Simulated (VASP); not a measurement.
# MoS2 with r2SCAN: from relaxation to properties, part 3 of 7

What structure and properties does r2SCAN give MoS2, and how near are they to the measured ones? Left out of this account: 1 further run (core levels: core levels are not valid at this level). The start is a cell from a database of measured crystal structures.

VASP 6.6.1, plane waves and PAW; the level of theory is named at each step.

So far, gap on the k-mesh (eV): 1.28 in steps 2, 3 and 4. The relaxed cell has a = 3.183, c = 12.792 Å (conventional setting).

The database entry behind the starting cell differs from later determinations by our own check (about 0.3 % long), so it need not match the best structure at ambient conditions.

## (5) Band structure (r2SCAN)

Level of this step: r2SCAN; plane waves and PAW (Mo_sv, S) (VASP).

The mesh alone shows little of the dispersion and can miss band extrema, so KPOINTS_OPT adds a path through the symmetry points after the self-consistent cycle.

INCAR reads:

```
SYSTEM = MoS2
PREC = Accurate
ENCUT = 400
EDIFF = 1E-06
NELM = 100
ISMEAR = 0
SIGMA = 0.05
LREAL = .FALSE.
ALGO = Normal
METAGGA = R2SCAN
LASPH = .TRUE.
NBANDS = 42
LORBIT = 11
LWAVE = .FALSE.
LCHARG = .FALSE.
KPAR = 4
```

POSCAR reads:

```
MoS2
1.0
    3.1832383892      0.0000000000      0.0000000000
   -1.5916191946      2.7567653113      0.0000000000
    0.0000000000      0.0000000000     12.7917715118
Mo S
2 4
Direct
    0.3333333333      0.6666666667      0.2500000000
    0.6666666667      0.3333333333      0.7500000000
    0.3333333333      0.6666666667      0.6286035896
    0.6666666667      0.3333333333      0.1286035896
    0.3333333333      0.6666666667      0.8713964104
    0.6666666667      0.3333333333      0.3713964104
```

KPOINTS reads:

```
Automatic mesh
0
Gamma
8 8 2
0 0 0
```

KPOINTS_OPT reads:

```
Line mode
16
Line-mode
Reciprocal
  0.00000000   0.00000000   0.00000000 GAMMA
  0.50000000   0.00000000   0.00000000 M

  0.50000000   0.00000000   0.00000000 M
  0.33333333   0.33333333   0.00000000 K

  0.33333333   0.33333333   0.00000000 K
  0.00000000   0.00000000   0.00000000 GAMMA

  0.00000000   0.00000000   0.00000000 GAMMA
  0.00000000   0.00000000   0.50000000 A

  0.00000000   0.00000000   0.50000000 A
  0.50000000   0.00000000   0.50000000 L

  0.50000000   0.00000000   0.50000000 L
  0.33333333   0.33333333   0.50000000 H

  0.33333333   0.33333333   0.50000000 H
  0.00000000   0.00000000   0.50000000 A

  0.50000000   0.00000000   0.50000000 L
  0.50000000   0.00000000   0.00000000 M

  0.33333333   0.33333333   0.00000000 K
  0.33333333   0.33333333   0.50000000 H
```

PAW data sets: Mo_sv and S (PBE family, release 64).

The run is started by

```console
mpirun -np 4 vasp_std
```

The log of the run:

```text
[... set-up lines as in an earlier step ...]
 entering main loop
       N       E                     dE             d eps       ncg     rms          rms(c)
DAV:   1     0.316954861203E+03    0.31695E+03   -0.25612E+04  1848   0.979E+02
DAV:   2    -0.922095951655E+02   -0.40916E+03   -0.39271E+03  2008   0.297E+02
DAV:   3    -0.109192969860E+03   -0.16983E+02   -0.16761E+02  2056   0.578E+01
DAV:   4    -0.109429217814E+03   -0.23625E+00   -0.23597E+00  2040   0.715E+00
DAV:   5    -0.109433277927E+03   -0.40601E-02   -0.40589E-02  2030   0.919E-01    0.379E+01
DAV:   6    -0.904336256622E+02    0.19000E+02   -0.13822E+01  1816   0.244E+01    0.125E+01
DAV:   7    -0.901778065034E+02    0.25582E+00   -0.18857E+00  1796   0.936E+00    0.705E+00
DAV:   8    -0.900988860086E+02    0.78920E-01   -0.45432E-01  1900   0.458E+00    0.325E+00
DAV:   9    -0.900807724910E+02    0.18114E-01   -0.76825E-02  1866   0.170E+00    0.536E-01
DAV:  10    -0.900800021241E+02    0.77037E-03   -0.13677E-02  1942   0.592E-01    0.356E-01
DAV:  11    -0.900800160652E+02   -0.13941E-04   -0.88118E-04  1926   0.140E-01    0.196E-01
DAV:  12    -0.900799853052E+02    0.30760E-04   -0.13605E-04  1962   0.554E-02    0.139E-01
DAV:  13    -0.900800066717E+02   -0.21367E-04   -0.18974E-04  1736   0.786E-02    0.215E-02
DAV:  14    -0.900800076019E+02   -0.93019E-06   -0.74667E-06  1974   0.140E-02
   1 F= -.90080008E+02 E0= -.90080008E+02  d E =-.129348E-21
 Start KPOINTS_OPT (optional k-point list driver)
k-point batch [1-20\144]
       N       E                     dE             ncg
DAV:   1    -0.239079100833E+04   -0.22664E+05     1848
DAV:   2    -0.107751872426E+05   -0.83844E+04     2042
DAV:   3    -0.110974119438E+05   -0.32222E+03     2008
DAV:   4    -0.111019796599E+05   -0.45677E+01     2040
DAV:   5    -0.111020640257E+05   -0.84366E-01     1972
DAV:   6    -0.111020662450E+05   -0.22193E-02     2112
DAV:   7    -0.111020663092E+05   -0.64162E-04     1956
DAV:   8    -0.111020663112E+05   -0.20594E-05     1512
DAV:   9    -0.111020663114E+05   -0.17122E-06     1284
[...]
k-point batch [141-144\144]
       N       E                     dE             ncg
DAV:   1     0.290101879072E+05   -0.81835E+04      368
DAV:   2     0.274218035598E+05   -0.15884E+04      384
DAV:   3     0.273608481827E+05   -0.60955E+02      426
DAV:   4     0.273600910816E+05   -0.75710E+00      384
DAV:   5     0.273600777877E+05   -0.13294E-01      424
DAV:   6     0.273600775146E+05   -0.27305E-03      376
DAV:   7     0.273600775072E+05   -0.74789E-05      440
DAV:   8     0.273600775070E+05   -0.18650E-06      240
```

It took 5.7 min on 4 MPI ranks of AMD EPYC 7R43, shared host; peak memory 0.91 GiB.

Parts of OUTCAR (step 5):

```text
   k-points           NKPTS =     20   k-points in BZ     NKDIM =     20   number of bands    NBANDS=     42

   NELECT =      52.0000    total number of electrons

 E-fermi :   7.0367

 k-point     1 :       0.0000    0.0000    0.0000
  band No.  band energies     occupation
    ...
     22       4.4590      2.00000
     23       4.4590      2.00000
     24       5.2309      2.00000
     25       5.7559      2.00000
     26       6.7128      2.00000
     27       9.0289      0.00000
     28       9.0289      0.00000
     29       9.0452      0.00000
     30       9.0452      0.00000
     31       9.2416      0.00000
    ...

  Total       -0.0133267     -0.0133267      0.0166012      0.0000000     -0.0000000      0.0000000
  in kB       -0.1902098     -0.1902098      0.2369472      0.0000000     -0.0000000      0.0000000
  external PRESSURE =      -0.0478241 kB  Pullay stress =       0.0000000 kB

 POSITION                                       TOTAL-FORCE (eV/Angst)
 -----------------------------------------------------------------------------------
     -0.00000      1.83784      3.19794        -0.000000     -0.000000     -0.000000
      1.59162      0.91892      9.59383         0.000000      0.000000     -0.000000
     -0.00000      1.83784      8.04095         0.000000      0.000000      0.008168
      1.59162      0.91892      1.64507         0.000000     -0.000000      0.008168
     -0.00000      1.83784     11.14670        -0.000000      0.000000     -0.008168
      1.59162      0.91892      4.75082         0.000000     -0.000000     -0.008168
 -----------------------------------------------------------------------------------
    total drift:                               -0.000000      0.000000     -0.000000

  FREE ENERGIE OF THE ION-ELECTRON SYSTEM (eV)
  ---------------------------------------------------
  free  energy   TOTEN  =       -90.0800076019 eV

  energy  without entropy=      -90.0800076019  energy(sigma->0) =      -90.08000760

[... 9 parts as in an earlier step ...]

[... 7 further parts left out ...]
```

Spin-orbit coupling is off here; it would split degenerate levels.

Numbers from this step:

```yaml
scf_cycles: 14
bands: 42
fermi_energy: 7.037 eV
pressure: -0.004782 GPa
least_gap_on_mesh_and_path: 1.136 eV
least_direct_gap_on_mesh_and_path: 1.728 eV
conduction_bottom_at_k: 0.3333, 0.3333, 0
least_direct_gap_at_k: 0.3333, 0.3333, 0
```

The electronic bands at the labelled points (eV, zero at the valence-band top; v1 is the highest filled band, c1 the lowest empty one):

```
          point     v4     v3     v2     v1    c1    c2    c3    c4
              Γ  -2.25  -1.48  -0.96   0.00  2.32  2.32  2.33  2.33
0.47 of the way  -2.22  -1.59  -1.30  -1.19  1.48  1.88  2.01  2.18
              M  -1.79  -1.68  -1.31  -1.24  1.75  1.78  2.20  2.39
0.47 of the way  -2.74  -2.45  -1.05  -0.93  1.62  1.70  2.48  2.62
              K  -2.82  -2.82  -0.70  -0.59  1.14  1.14  2.29  3.06
0.47 of the way  -1.87  -1.70  -1.47  -1.45  1.18  1.79  1.95  2.16
              Γ  -2.25  -1.48  -0.96   0.00  2.32  2.32  2.33  2.33
0.53 of the way  -2.26  -1.95  -0.61  -0.08  2.32  2.32  2.33  2.33
              A  -2.27  -2.27  -0.28  -0.28  2.32  2.32  2.32  2.32
0.47 of the way  -1.98  -1.98  -1.21  -1.21  1.77  1.77  1.94  1.94
              L  -1.73  -1.73  -1.27  -1.27  1.77  1.77  2.30  2.30
0.47 of the way  -2.62  -2.62  -0.99  -0.99  1.66  1.66  2.53  2.53
              H  -2.91  -2.91  -0.65  -0.65  1.14  1.14  2.64  2.64
0.53 of the way  -1.71  -1.71  -1.37  -1.37  1.49  1.49  2.00  2.00
              A  -2.27  -2.27  -0.28  -0.28  2.32  2.32  2.32  2.32
      jump to L  -1.73  -1.73  -1.27  -1.27  1.77  1.77  2.30  2.30
0.47 of the way  -1.77  -1.69  -1.30  -1.25  1.76  1.78  2.24  2.36
              M  -1.79  -1.68  -1.31  -1.24  1.75  1.78  2.20  2.39
      jump to K  -2.82  -2.82  -0.70  -0.59  1.14  1.14  2.29  3.06
0.47 of the way  -2.86  -2.86  -0.68  -0.61  1.14  1.14  2.38  2.94
              H  -2.91  -2.91  -0.65  -0.65  1.14  1.14  2.64  2.64
```

Of the projections kept (Mo, S), the largest for each band there; the rest of the weight can lie on other orbitals:

```
point       v4       v3       v2       v1       c1       c2       c3       c4
    Γ  Mo 0.61   S 0.95  Mo 0.85  Mo 0.73  Mo 0.52  Mo 0.52  Mo 0.51  Mo 0.51
    M   S 0.83   S 0.82  Mo 0.68  Mo 0.73  Mo 0.96  Mo 0.96  Mo 0.92  Mo 0.91
    K   S 0.66   S 0.66  Mo 0.86  Mo 0.84  Mo 0.93  Mo 0.93  Mo 0.80  Mo 0.76
    Γ  Mo 0.61   S 0.95  Mo 0.85  Mo 0.73  Mo 0.52  Mo 0.52  Mo 0.51  Mo 0.51
    A  Mo 0.60  Mo 0.60  Mo 0.70  Mo 0.70  Mo 0.51  Mo 0.51  Mo 0.51  Mo 0.51
    L   S 0.82   S 0.82  Mo 0.71  Mo 0.71  Mo 0.96  Mo 0.96  Mo 0.91  Mo 0.91
```

The path lowers the gap by 0.14 eV against the mesh alone, so a band edge lies off the mesh.

## (6) Total and projected DOS (r2SCAN)

A density of states needs more k-points than a total energy; ISMEAR = -5 takes tetrahedra, and LORBIT projects the states on the PAW spheres. The mesh is finer than in the run before.

INCAR: that of step 5 with these lines changed.

```diff
@@ -5,3 +5,3 @@
 NELM = 100
-ISMEAR = 0
+ISMEAR = -5
 SIGMA = 0.05
@@ -16 +16,2 @@
 KPAR = 4
+NEDOS = 2001
```

POSCAR is that of step 5.

KPOINTS reads:

```
Automatic mesh
0
Gamma
12 12 3
0 0 0
```

The run is started by

```console
mpirun -np 4 vasp_std
```

The log of the run:

```text
[... set-up lines as in an earlier step ...]
 entering main loop
       N       E                     dE             d eps       ncg     rms          rms(c)
DAV:   1     0.319145980058E+03    0.31915E+03   -0.25484E+04  3520   0.974E+02
DAV:   2    -0.919689884615E+02   -0.41111E+03   -0.39518E+03  3798   0.297E+02
DAV:   3    -0.109191326498E+03   -0.17222E+02   -0.16990E+02  3958   0.580E+01
DAV:   4    -0.109429311012E+03   -0.23798E+00   -0.23770E+00  3888   0.718E+00
DAV:   5    -0.109433335142E+03   -0.40241E-02   -0.40233E-02  3892   0.921E-01    0.379E+01
DAV:   6    -0.904335090159E+02    0.19000E+02   -0.13850E+01  3428   0.244E+01    0.125E+01
DAV:   7    -0.901776472725E+02    0.25586E+00   -0.19226E+00  3412   0.936E+00    0.704E+00
DAV:   8    -0.900992077677E+02    0.78440E-01   -0.45631E-01  3724   0.457E+00    0.325E+00
DAV:   9    -0.900812791344E+02    0.17929E-01   -0.77309E-02  3566   0.169E+00    0.534E-01
DAV:  10    -0.900804896174E+02    0.78952E-03   -0.13684E-02  3706   0.592E-01    0.356E-01
DAV:  11    -0.900805054675E+02   -0.15850E-04   -0.88894E-04  3690   0.140E-01    0.194E-01
DAV:  12    -0.900804742433E+02    0.31224E-04   -0.13792E-04  3804   0.561E-02    0.137E-01
DAV:  13    -0.900804966459E+02   -0.22403E-04   -0.18349E-04  3352   0.772E-02    0.207E-02
DAV:  14    -0.900804975553E+02   -0.90936E-06   -0.72244E-06  3838   0.137E-02
   1 F= -.90080498E+02 E0= -.90080498E+02  d E =0.000000E+00
```

Run time: 2.4 min. Hardware: 4 MPI ranks; peak memory 0.95 GiB; 9.5 min of CPU time.

OUTCAR, selected parts (step 6):

```text
   k-points           NKPTS =     38   k-points in BZ     NKDIM =     38   number of bands    NBANDS=     42

   NELECT =      52.0000    total number of electrons

 E-fermi :   6.7428

 k-point     1 :       0.0000    0.0000    0.0000
  band No.  band energies     occupation
    ...
     22       4.4591      2.00000
     23       4.4591      2.00000
     24       5.2308      2.00000
     25       5.7559      2.00000
     26       6.7128      2.00000
     27       9.0289      0.00000
     28       9.0289      0.00000
     29       9.0452      0.00000
     30       9.0452      0.00000
     31       9.2416      0.00000
    ...

  Total       -0.0145147     -0.0145147      0.0142528      0.0000000      0.0000000      0.0000000
  in kB       -0.2071663     -0.2071663      0.2034287      0.0000000      0.0000000      0.0000000
  external PRESSURE =      -0.0703013 kB  Pullay stress =       0.0000000 kB

 POSITION                                       TOTAL-FORCE (eV/Angst)
 -----------------------------------------------------------------------------------
     -0.00000      1.83784      3.19794         0.000000     -0.000000      0.000000
      1.59162      0.91892      9.59383        -0.000000      0.000000      0.000000
     -0.00000      1.83784      8.04095        -0.000000      0.000000      0.008419
      1.59162      0.91892      1.64507        -0.000000     -0.000000      0.008419
     -0.00000      1.83784     11.14670        -0.000000      0.000000     -0.008419
      1.59162      0.91892      4.75082         0.000000     -0.000000     -0.008419
 -----------------------------------------------------------------------------------
    total drift:                               -0.000000      0.000000     -0.000000

  FREE ENERGIE OF THE ION-ELECTRON SYSTEM (eV)
  ---------------------------------------------------
  free  energy   TOTEN  =       -90.0804975553 eV

  energy  without entropy=      -90.0804975553  energy(sigma->0) =      -90.08049756

[... 8 parts as in an earlier step ...]

[... 8 further parts left out ...]
```

Numbers from this step:

| Quantity | Value |
| --- | --- |
| irreducible k-points | 38 |
| free energy (TOTEN) | -90.0805 eV |
| Fermi energy | 6.743 eV |
| pressure | -0.007030 GPa |
| gap on the k-mesh | 1.136 eV |
| least direct gap on the k-mesh | 1.728 eV |

The density of states has structure finer than the step of the table below, so its rows give means over 0.5 eV, whole bins alone (the curve runs from -12.0 to 2.51 eV). Peaks (eV: height): total -3.90: 13.0, -1.42: 13.5, 1.76: 17.6, 2.34: 10.9; Mo d -3.90: 3.88, -1.42: 7.49, 1.76: 12.1, 2.10: 6.20; S p -3.90: 4.69, -2.78: 3.79, -2.66: 3.54, -2.53: 3.95; Mo p -4.56: 0.184, -3.90: 0.184, -2.53: 0.205, -2.12: 0.197; S s -4.56: 0.416, -2.53: 0.139, -1.42: 0.123, 2.10: 0.147.

States under -12.0 eV and over 2.5 eV are left out. Table of density of states by energy, zero at the valence-band top; means over each step; values in states/eV/cell:

```
energy (eV)   total     Mo d      S p     Mo p      S s     Mo s
       -7.5       0        0        0        0        0        0
       -7.0  0.0243  0.00344  0.00673   6.4e-5   6.0e-4  0.00209
       -6.5    2.34    0.338    0.727   0.0272   0.0302    0.159
       -6.0    6.53     1.42     2.04   0.0863   0.0545    0.218
       -5.5    3.17    0.651     1.09   0.0552   0.0420   0.0380
       -5.0    3.34    0.660     1.11   0.0620    0.102   0.0861
       -4.5    6.08     1.21     1.99    0.109    0.239    0.238
       -4.0    6.77     1.96     2.39   0.0938   0.0736   0.0502
       -3.5    3.89     1.23     1.34   0.0637   0.0240   0.0147
       -3.0    3.91     1.13     1.39   0.0843   0.0289   0.0186
       -2.5    6.38     1.34     2.66    0.146   0.0882   0.0188
       -2.0    4.44    0.467     2.15    0.153   0.0457  0.00701
       -1.5    4.95     2.25     1.12   0.0859   0.0447   0.0233
       -1.0    3.60     2.00    0.584   0.0413   0.0220   0.0209
       -0.5   0.598    0.328    0.113  0.00175  0.00876  0.00795
        0.0  0.0879   0.0478   0.0180   9.1e-5  0.00168  0.00178
        0.5       0        0        0        0        0        0
        1.0  0.0831   0.0591  0.00686   1.8e-4   2.0e-4  0.00237
        1.5    4.66     2.97    0.592   0.0248   0.0373   0.0354
        2.0    8.44     5.10     1.45   0.0427   0.0729   0.0526
```

The gap on this mesh is 1.14 eV. In the top eV of the valence band the largest shares in the PAW spheres are Mo d 57 % and S p 17 %; in the lowest eV of the conduction band, Mo d 62 % and S p 15 %. The rest lies in smaller channels or between the spheres.

[end of part 3 of 7]

[Lines on the potential files, build, host, timing and source positions are cut from VASP's logs without a mark.]

[Logs are printed without paths, hosts, clocks, repeated set-up lines and the standing remarks that a program may print on its own settings, such as how far it seeks lower states.]

[Hosts, paths, dates, database ids (printed as entryN), source tags and the programs' standing remarks are cut or masked in the printed files.]

[A measured line is paired with the nearest computed mode of its activity, which favours agreement.]

[In band tables of VASP the shares of atoms and orbitals are scaled to a sum of 1 inside the atoms' spheres.]
